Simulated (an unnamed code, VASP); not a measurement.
# Cross-check of GeCl2 between VASP and the unnamed code, part 2 of 3

Wanted: the spread between two codes on one cell, functional and k mesh. The cell is generated by rule, not measured, and may not be a known phase. The cell is taken from a series of runs on this material, whose earlier steps may have relaxed, scaled, displaced or heated it; both programs get it as it stands.

VASP 6.6.1 and the unnamed code.

So far: Starting point; VASP: relaxation of cell and atoms, r2SCAN, pair 1.

**3. The unnamed code: relaxation of cell and atoms, r2SCAN, pair 1**

Level of this step: the unnamed code beside VASP: Kohn-Sham DFT, plane waves, r2SCAN (unnamed code).

The unnamed code runs on its default PAW (the set named soft_2) files.

The same cell, functional and mesh now go to the unnamed code, which takes its cutoff from its data sets.

The input, input.yaml:

```yaml
crystal:
  lattice:
    - [3.9331700764, 0.0, 0.0]
    - [0.0, 4.4787506656, 4.6762983701]
    - [0.0, -4.4787506656, 4.6762983701]
  atoms:
    - { symbol: Ge, position: [0.0, 0.0020234722, 0.0020234722] }
    - { symbol: Ge, position: [0.5, 0.5206527159, 0.5206527159] }
    - { symbol: Cl, position: [0.0, 0.305076849, 0.7137737088] }
    - { symbol: Cl, position: [0.0, 0.7137737088, 0.305076849] }
    - { symbol: Cl, position: [0.5, 0.7715627299, 0.7715627299] }
    - { symbol: Cl, position: [0.5, 0.1725978813, 0.1725978813] }
kpoints:
  mp_grid: { grid: [6, 4, 4] }
hamiltonian:
  xc: r2scan
scf:
  occupations: { method: fixed }
output:
  forces: true
  stress: true
  eigenvalues: true
relax:
  adjacent_minimum: "off"
  f_tol: 0.001
  max_steps: 60
  cell: { stress_tol: 0.01 }
```

Launch:

```bash
$ dft run input.yaml --threads 8 --pin off --max-ram 14336MiB --backend cpu --events-out ev --progress --plain --runs-dir out
```

Numbers of over 12 decimals in the logs are rounded to 6 here.

Log:

```text
Engine: dft, aarch64-unknown-linux-gnu
Pseudopotentials: kind: paw
Pseudopotential: Ge, paw, valence charge 14, recommended cutoff 500 eV (meta_gga), Ge.paw
Pseudopotential: Cl, paw, valence charge 7, recommended cutoff 500 eV (meta_gga), Cl.paw
Functional definition: r2SCAN
  parameter k0 = 0.174
  parameter k1 = 0.065
  parameter a1 = 4.9479
  exchange = r2scan_x(k0 = k0, k1 = k1, a1 = a1)
  correlation = r2scan_c
Crystal: 6 atoms, lattice volume = 164.752 Å³
Basis set: ecut = 500 eV, 4195 PW (Γ), exchange–correlation on 120×192×192 points (64 copies of the dense FFT grid, shifted against one another)
Bands: 34, of which v1, the nominal top of the filled ones, is band 28 counted from 1 (27 counted from 0)
Symmetry: 4 space group operations
Space group: Amm2 (ITA 38), of the structure as read, at distance tolerance 5.5e-5 Å
k-points: 28 of 96 (time reversal used)
Non-local potential: Ge, projectors of the file, l = 0: 2, l = 1: 2, l = 2: 3, l = 3: 1
Non-local potential: Cl, projectors of the file, l = 0: 2, l = 1: 2, l = 2: 2
PAW form: soft (Blöchl's): semilocal exchange-correlation on the pseudo side does not see the compensation charge
PAW frozen core: Ge, regenerated for the run's functional (the file was generated under x = pbe(κ = 0.804, μ = 0.219515), c = pbe(β = 0.066725))
PAW frozen core: Cl, regenerated for the run's functional (the file was generated under x = pbe(κ = 0.804, μ = 0.219515), c = pbe(β = 0.066725))
PAW one-centre angular grid: Ge, 590 points (default); XC on 160 Gauss nodes
PAW one-centre angular grid: Cl, 302 points (default); XC on 160 Gauss nodes
Initial density: superposition of atomic densities (neutral atoms: chi_scale 0, normalization atom), corrected by the library's trained network
Initial wavefunctions: pseudopotential atomic-orbital guess
Functional: x = r2scan, c = r2scan; τ floored in thin density (d = 2e-4 eV/Å³)
SCF iter   1: F=—  HF=-12944.755054 eV  |F-HF|=—  |Δ(HF+E_count)|=         —  Δρ=4.80e-3  dr2=2.24e-2  dr2_τ=1.06e-2  ethr=1.77e-3  ⟨swp⟩=5.0  Hψ=3449  notcnv=0  defer=106
preconditioner: auto → Resta (q_TF=auto, 2.279 Å⁻¹)  ε∞=3.8  [insulator: Δε(μ)=2.255 eV  Ē_g=10.446 eV  n_scr=38 (ndim 8)  ℏωp=17.4 eV  f_vac=0.131  ε∞_Penn≈3.8]
SCF iter   2: F=—  HF=-12944.772286 eV  |F-HF|=—  |Δ(HF+E_count)|=   1.72e-2  Δρ=2.31e-3  dr2=7.29e-3  dr2_τ=1.41e-4  ethr=3.99e-5  ⟨swp⟩=2.1  Hψ=2018  notcnv=0  defer=112
SCF iter   3: F=—  HF=-12944.772021 eV  |F-HF|=—  |Δ(HF+E_count)|=   2.65e-4  Δρ=9.82e-4  dr2=1.28e-3  dr2_τ=2.82e-5  ethr=1.30e-5  ⟨swp⟩=2.6  Hψ=1411  notcnv=0  defer=112
SCF iter   4: F=—  HF=-12944.772077 eV  |F-HF|=—  |Δ(HF+E_count)|=   5.60e-5  Δρ=1.34e-4  dr2=2.55e-5  dr2_τ=1.91e-6  ethr=2.29e-6  ⟨swp⟩=3.0  Hψ=1742  notcnv=0  defer=112
SCF iter   5: F=—  HF=-12944.772169 eV  |F-HF|=—  |Δ(HF+E_count)|=   9.20e-5  Δρ=3.88e-5  dr2=3.62e-6  dr2_τ=2.68e-7  ethr=4.55e-8  ⟨swp⟩=2.0  Hψ=1297  notcnv=0  defer=48
SCF iter   6: F=—  HF=-12944.772171 eV  |F-HF|=—  |Δ(HF+E_count)|=   2.10e-6  Δρ=1.03e-5  dr2=3.31e-7  dr2_τ=2.57e-8  ethr=6.46e-9  ⟨swp⟩=2.0  Hψ=1400  notcnv=0  defer=48
SCF iter   7: F=-12944.772171 eV  HF=-12944.772171 eV  |F-HF|=1.11e-8  |Δ(HF+E_count)|=   1.65e-7  Δρ=3.67e-6  dr2=3.14e-8  dr2_τ=1.32e-9  ethr=1.79e-10  ⟨swp⟩=11.0  Hψ=4469  notcnv=0
SCF 1 converged in 7 iterations: F = -12944.772171 eV  dr2 = 3.14e-8
  greatest PAW one-centre occupation: 0.998 electrons in one spin orbital (limit 2), on the Ge atom at site 0 (counted from 0), in its partial waves of l = 2
relax step   1: F+E_penalty+E_count = -12944.77217106 eV  Δ(F+E_penalty+E_count) = +0.000e0 eV  max|allowed force component| = 2.357e-4 eV/Å  Δτ_max = 0.0000 Å  P = +0.002 GPa  Ω = 164.752 Å³  (7 SCF iters, dr2 threshold 1.00e-7 eV, accepted)
Initial density: handed on by an earlier stage of this run
Initial wavefunctions: pseudopotential atomic-orbital guess (no wavefunctions were taken with the density)
iter 1 solved again at ethr=2.64e-8 eV; its pass at ethr=3.10e-3 eV (dr2=1.48e-5 eV) is discarded
SCF iter   1: F=—  HF=-12944.772099 eV  |F-HF|=—  |Δ(HF+E_count)|=         —  Δρ=3.72e-6  dr2=3.19e-8  dr2_τ=1.32e-9  ethr=2.64e-8  ⟨swp⟩=3.0  Hψ=6046  notcnv=0  defer=112
preconditioner: auto → Resta (q_TF=auto, 2.279 Å⁻¹)  ε∞=3.8  [insulator: Δε(μ)=2.269 eV  Ē_g=10.441 eV  n_scr=38 (ndim 8)  ℏωp=17.4 eV  f_vac=0.134  ε∞_Penn≈3.8]
SCF iter   2: F=—  HF=-12944.772171 eV  |F-HF|=—  |Δ(HF+E_count)|=   7.23e-5  Δρ=2.03e-6  dr2=1.25e-8  dr2_τ=2.57e-10  ethr=5.70e-11  ⟨swp⟩=2.0  Hψ=1685  notcnv=0  defer=108
SCF iter   3: F=—  HF=-12944.772171 eV  |F-HF|=—  |Δ(HF+E_count)|=   1.08e-8  Δρ=1.12e-6  dr2=4.47e-9  dr2_τ=5.32e-11  ethr=2.23e-11  ⟨swp⟩=2.1  Hψ=1430  notcnv=0  defer=108
SCF iter   4: F=—  HF=-12944.772171 eV  |F-HF|=—  |Δ(HF+E_count)|=   5.06e-9  Δρ=2.74e-7  dr2=2.33e-10  dr2_τ=1.12e-11  ethr=7.98e-12  ⟨swp⟩=2.0  Hψ=1678  notcnv=0  defer=108
SCF iter   5: F=—  HF=-12944.772171 eV  |F-HF|=—  |Δ(HF+E_count)|=  9.46e-11  Δρ=1.16e-7  dr2=1.87e-11  dr2_τ=1.11e-12  ethr=1.00e-12  ⟨swp⟩=2.0  Hψ=1598  notcnv=0  defer=108
SCF iter   6: F=—  HF=-12944.772171 eV  |F-HF|=—  |Δ(HF+E_count)|=  1.27e-11  Δρ=4.01e-8  dr2=2.45e-12  dr2_τ=2.30e-13  ethr=1.00e-12  ⟨swp⟩=1.0  Hψ=906  notcnv=0  defer=108
SCF iter   7: F=-12944.772171 eV  HF=-12944.772171 eV  |F-HF|=0.00e0  |Δ(HF+E_count)|=  1.82e-12  Δρ=8.16e-9  dr2=1.04e-13  dr2_τ=9.67e-15  ethr=1.00e-12  ⟨swp⟩=11.9  Hψ=5050  notcnv=0
SCF 2 converged in 7 iterations: F = -12944.772171 eV  dr2 = 1.04e-13
relax step   2: F+E_penalty+E_count = -12944.77217108 eV  Δ(F+E_penalty+E_count) = -1.341e-8 eV  max|allowed force component| = 1.998e-4 eV/Å  Δτ_max = 0.0000 Å  P = +0.001 GPa  Ω = 164.752 Å³  stress off target by 2.71e-3 GPa  SCF on the basis re-selected at this cell (its energy is not comparable with the rows above)  (7 SCF iters)
basis re-selected at this cell: Δ(F+E_penalty+E_count) = -1.341e-8 eV, ΔP = -0.000 GPa vs the last step (what re-selecting the basis moved, of the pressure what is left beyond the Pulay correction that the steps carried, after the strain that the cell walked since its last selection, with what the two solves' SCF thresholds leave and, on support functions, any second-order correction that the steps lacked; it is no m [...]
SCF converged after 7 iterations
Free energy (F): -12944.772171 eV
Harris-Foulkes:  -12944.772171 eV  (|F-HF|=0.00e0)
Internal energy: -12944.772171 eV  (E = F + TS)
E sigma→0 (E₀):  -12944.772171 eV
Fermi energy:    2.807095 eV
--- Per-component energies (eV) ---
  E_band       = -568.923637
  E_kinetic    = 855.562349
  E_local      = -6832.733888  (includes V_loc(G=0)·N_el)
  E_nonlocal   = 939.024469
  E_hartree    = 2852.154914
  E_xc         = -550.927466
  E_vxc        = -669.821225  (∫ρ·V_xc dr)
  E_paw        = -6717.642456  (= ΣΔE_a)
  E_vpaw       = -601.538200  (= ΣTr[D̂ρ^β])
  E_aug_tail   = 0.000176  (compensation charges beyond the density's cutoff)
  E_vtau       = 36.272863  (kinetic-family band-sum trace: ∫τ·v_τ [+ j·A + Jᵃ·Aᵃ] dr)
  E_ewald      = -3487.493111
  E_core_change = -2.717159  (= ΣΔE_core)
  E_smearing   = -0.000000  (= −TS)
  E_closure    = 0.000000  (closes the sum)
  Σ components = -12944.772171   (vs F -12944.772171, Δ=0.00e0)
--- Forces (eV/Å), atoms counted from 1 ---
  atom   1  Ge     0.00000000    -0.00000000    -0.00000677
  atom   2  Ge     0.00000000    -0.00000000     0.00011233
  atom   3  Cl     0.00000000    -0.00005240    -0.00002616
  atom   4  Cl     0.00000000     0.00005240    -0.00002616
  atom   5  Cl     0.00000000    -0.00000000    -0.00019951
  atom   6  Cl     0.00000000    -0.00000000     0.00014809
  max |Σ_I F_I| component: 1.81e-6 eV/Å
--- Stress (GPa, compression-positive) ---
        0.001644       0.000000       0.000000
        0.000000       0.000115       0.000000
        0.000000       0.000000       0.002705
  P = ⅓ Tr σ = 0.0015 GPa (0.015 kbar)
--- Band table (eV; the first three rows and the last of 28) ---
  k-point 0: bands = [... 24 lower, 0.7287, 0.8175, 1.1358, 2.6819, 5.0758, 5.4261, 6.0614, 7.8683, ... 2 higher]
  k-point 1: bands = [... 24 lower, 0.6148, 0.9661, 1.0300, 2.3145, 5.2967, 5.7003, 6.2956, 7.4644, ... 2 higher]
  k-point 2: bands = [... 24 lower, 0.5909, 0.8762, 1.3578, 1.6525, 5.5441, 6.1117, 6.7452, 6.9692, ... 2 higher]
  k-point 27: bands = [... 24 lower, 0.6388, 0.7387, 1.0447, 1.5408, 6.8101, 7.0765, 7.1648, 7.2140, ... 2 higher]
--- Relaxed structure (1 steps of the walk, 1 accepted, 1 SCFs on fresh bases) ---
  F+E_penalty+E_count = -12944.77217108 eV   max|allowed force component| = 1.998e-4 eV/Å   (the final SCF, on the basis selected at the relaxed cell)
  cell:  # Å, volume = 164.7524 Å³
    - [3.9331700764, 0.0, 0.0]
    - [0.0, 4.4787506656, 4.6762983701]
    - [0.0, -4.4787506656, 4.6762983701]
  atoms:
    - { symbol: Ge, position: [0.0, 0.00202347, 0.00202347] }
    - { symbol: Ge, position: [0.500000, 0.520653, 0.520653] }
    - { symbol: Cl, position: [0.0, 0.305077, 0.713774] }
    - { symbol: Cl, position: [0.0, 0.713774, 0.305077] }
    - { symbol: Cl, position: [0.500000, 0.771563, 0.771563] }
    - { symbol: Cl, position: [0.500000, 0.172598, 0.172598] }
```

Elapsed: 14 s, on 8 threads of Arm Neoverse N1, shared host; peak memory 0.94 GiB.

**4. Comparison**

Known differences besides the potentials themselves: VASP keeps PBE cores, the unnamed code makes them for the functional; fixed occupations in the unnamed code, narrow Gaussian smearing in VASP; the cutoff is 500 eV in the unnamed code and 550 eV in VASP; the unnamed code adds a Pulay correction to the stress that steers its cell, VASP none. Total energies have different zeros and are not compared.

Compared:

```
                                         quantity  unnamed   VASP  difference
                                      volume (Å³)  164.75  164.31     +0.27 %
edge a after relaxation, in the typed setting (Å)   3.933   3.928     +0.14 %
edge b after relaxation, in the typed setting (Å)   6.475   6.471     +0.06 %
```

**5. VASP: relaxation of cell and atoms, r2SCAN, pair 2**

The relaxed volume is the usual yardstick between codes: in a stiff, nearly cubic crystal its relative difference is about their pressure difference at one cell divided by the bulk modulus. Its start cell is another than that of the pair before, and may be another structure of the material.

The input, INCAR:

```
SYSTEM = GeCl2
PREC = Accurate
ENCUT = 550
EDIFF = 1E-07
NELM = 120
ISMEAR = 0
SIGMA = 0.01
LREAL = .FALSE.
ALGO = Normal
METAGGA = R2SCAN
LASPH = .TRUE.
NBANDS = 34
LORBIT = 11
LWAVE = .FALSE.
LCHARG = .FALSE.
ISIF = 3
IBRION = 2
NSW = 80
EDIFFG = -0.005
GGA_COMPAT = .FALSE.
NELMIN = 4
EFERMI = MIDGAP
LMIXTAU = .TRUE.
KPAR = 2
```

The input, POSCAR:

```
GeCl2
1.0
    6.3205930000      0.0000000000      0.0000000000
    0.0000000000      6.3205930000      0.0000000000
    0.0000000000      0.0000000000      3.9471630000
Ge Cl
2 4
Direct
    0.0000000000      0.0000000000      0.0000000000
    0.5000000791      0.5000000791      0.4999998733
    0.2986925436      0.2986925436      0.0000000000
    0.7013074564      0.7013074564      0.0000000000
    0.7986924645      0.2013075355      0.4999998733
    0.2013075355      0.7986924645      0.4999998733
```

The input, KPOINTS:

```
Automatic mesh
0
Gamma
4 4 8
0 0 0
```

The projector-augmented-wave data sets are Ge_d and Cl (PBE family, release 64).

Launch:

```bash
$ mpirun -np 2 vasp_std
```

Log:

```text
[banner, memory and clock lines left out]
running    2 mpi-ranks, on    1 nodes
[...]
[... a notice as in an earlier step ...]

 LDA part: xc-table for (None), standard interpolation
 POSCAR, INCAR and KPOINTS ok, starting setup
[...]
entering main loop
       N       E                     dE             d eps       ncg     rms          rms(c)
DAV:   1     0.574584932411E+03    0.57458E+03   -0.27785E+04  2562   0.300E+03
DAV:   2     0.492791838143E+02   -0.52531E+03   -0.51144E+03  2200   0.813E+02
DAV:   3    -0.607758789133E+02   -0.11006E+03   -0.10777E+03  2438   0.206E+02
DAV:   4    -0.677091244759E+02   -0.69332E+01   -0.68929E+01  2502   0.622E+01
[...]
DAV:  22    -0.566805711207E+02   -0.75959E-06   -0.43575E-07  1802   0.469E-03    0.702E-03
DAV:  23    -0.566805719914E+02   -0.87071E-06   -0.27756E-07  1656   0.458E-03    0.108E-03
DAV:  24    -0.566805719453E+02    0.46114E-07   -0.21079E-08  1020   0.150E-03
   1 F= -.56680572E+02 E0= -.56680572E+02  d E =-.566806E+02
[...]
N       E                     dE             d eps       ncg     rms          rms(c)
DAV:   1    -0.566846338843E+02   -0.40619E-02   -0.70790E-02  2598   0.286E+00    0.415E-01
DAV:   2    -0.566815548385E+02    0.30790E-02   -0.48125E-03  2580   0.653E-01    0.178E-01
DAV:   3    -0.566807249108E+02    0.82993E-03   -0.18148E-03  2600   0.417E-01    0.647E-02
DAV:   4    -0.566806974344E+02    0.27476E-04   -0.17493E-04  2040   0.110E-01    0.246E-02
[...]
DAV:   9    -0.566807415081E+02    0.10439E-06   -0.35001E-07  1786   0.563E-03    0.464E-04
DAV:  10    -0.566807417382E+02   -0.23008E-06   -0.37061E-08  1030   0.171E-03    0.322E-04
DAV:  11    -0.566807417791E+02   -0.40875E-07   -0.47682E-09  1020   0.634E-04
   2 F= -.56680742E+02 E0= -.56680742E+02  d E =-.169834E-03
 trial-energy change:   -0.000170  1 .order   -0.000187   -0.000394    0.000020
 step:   0.9377(harm=  0.9522)  dis= 0.00006  next Energy=   -56.680742 (dE=-0.170E-03)
 reached required accuracy - stopping structural energy minimisation
```

From OUTCAR (step 5):

```text
  Total        0.0111270      0.0111270     -0.0021545      0.0000000      0.0000000      0.0000000
  in kB        0.1134006      0.1134006     -0.0219575      0.0000000      0.0000000      0.0000000
  external PRESSURE =       0.0682813 kB  Pullay stress =       0.0000000 kB

 POSITION                                       TOTAL-FORCE (eV/Angst)
 -----------------------------------------------------------------------------------
      0.00000      0.00000      0.00000         0.000000      0.000000      0.000000
      3.15735      3.15735      1.97123         0.000000      0.000000      0.000000
      1.88622      1.88622      0.00000        -0.003209     -0.003209      0.000000
      4.42849      4.42849      0.00000         0.003209      0.003209      0.000000
      5.04357      1.27114      1.97123        -0.003209      0.003209      0.000000
      1.27114      5.04357      1.97123         0.003209     -0.003209      0.000000
 -----------------------------------------------------------------------------------
    total drift:                               -0.000354     -0.000354      0.001227

  FREE ENERGIE OF THE ION-ELECTRON SYSTEM (eV)
  ---------------------------------------------------
  free  energy   TOTEN  =       -56.6807417791 eV

  energy  without entropy=      -56.6807417791  energy(sigma->0) =      -56.68074178

[... 1 part as in an earlier step ...]

[... 3 further parts left out ...]
[key lines of the parts left out:]
E-fermi :   2.6225
```

The run keeps the 16 symmetry operations of its start, so it cannot find a distortion of lower symmetry.

**6. The unnamed code: relaxation of cell and atoms, r2SCAN, pair 2**

The same cell, functional and mesh now go to the unnamed code, which takes its cutoff from its data sets.

The cell is taken from a series of runs on this material, whose earlier steps may have relaxed, scaled, displaced or heated it; both programs get it as it stands.

input.yaml, the sections that differ from step 3:

```yaml
crystal:
  lattice:
    - [6.3205931652, 0.0, 0.0]
    - [0.0, 6.3205931652, 0.0]
    - [0.0, 0.0, 3.9471626866]
  atoms:
    - { symbol: Ge, position: [0.0, 0.0, 0.0] }
    - { symbol: Ge, position: [0.5, 0.5, 0.5] }
    - { symbol: Cl, position: [0.2986924985, 0.2986924985, 0.0] }
    - { symbol: Cl, position: [0.7013075015, 0.7013075015, 0.0] }
    - { symbol: Cl, position: [0.7986924985, 0.2013075015, 0.5] }
    - { symbol: Cl, position: [0.2013075015, 0.7986924985, 0.5] }
kpoints:
  mp_grid: { grid: [4, 4, 8] }
# hamiltonian, scf, output, relax: as in step 3
```

Launch:

```bash
$ dft run input.yaml --threads 8 --pin off --max-ram 14336MiB --backend cpu --events-out ev --progress --plain --runs-dir out
```

Log:

```text
[...]
Crystal: 6 atoms, lattice volume = 157.689 Å³
Basis set: ecut = 500 eV, 4059 PW (Γ), exchange–correlation on 192×192×120 points (64 copies of the dense FFT grid, shifted against one another)
Bands: 34, of which v1, the nominal top of the filled ones, is band 28 counted from 1 (27 counted from 0)
Symmetry: 16 space group operations
[...]
k-points: 30 of 128
[...]
cell:  # Å, volume = 157.6214 Å³
    - [6.320785, 0, 0.0]
    - [0, 6.320785, 0.0]
    - [0.0, 0.0, 3.945237]
  atoms:
    - { symbol: Ge, position: [0, 0, 0.0] }
    - { symbol: Ge, position: [0.5, 0.5, 0.500000] }
    - { symbol: Cl, position: [0.298644, 0.298644, 0.0] }
    - { symbol: Cl, position: [0.701356, 0.701356, 0.0] }
    - { symbol: Cl, position: [0.798644, 0.201356, 0.500000] }
    - { symbol: Cl, position: [0.201356, 0.798644, 0.500000] }
[key lines of the parts left out:]
SCF converged after 5 iterations
Free energy (F): -12944.716357 eV
Fermi energy:    3.298499 eV
P = ⅓ Tr σ = 0.0017 GPa (0.017 kbar)
```

Elapsed: 14 s, on 8 threads of Arm Neoverse N1, shared host; peak memory 1 GiB.

**7. Comparison**

The two programs side by side:

```
                                         quantity  unnamed   VASP  difference
                                      volume (Å³)  157.62  157.21     +0.26 %
edge a after relaxation, in the typed setting (Å)   6.321   6.315     +0.10 %
edge c after relaxation, in the typed setting (Å)   3.945   3.942     +0.07 %
```

(Continued in part 3 of 3.)

[Lines on the potential files, build, host, timing and source positions are cut from VASP's logs without a mark.]

[Logs are printed without paths, hosts, clocks, repeated set-up lines and the standing remarks that a program may print on its own settings, such as how far it seeks lower states.]

[Hosts, paths, dates, database ids (printed as entryN), source tags and the programs' standing remarks are cut or masked in the printed files.]

[VASP runs that did not converge can be left out without a line of their own.]
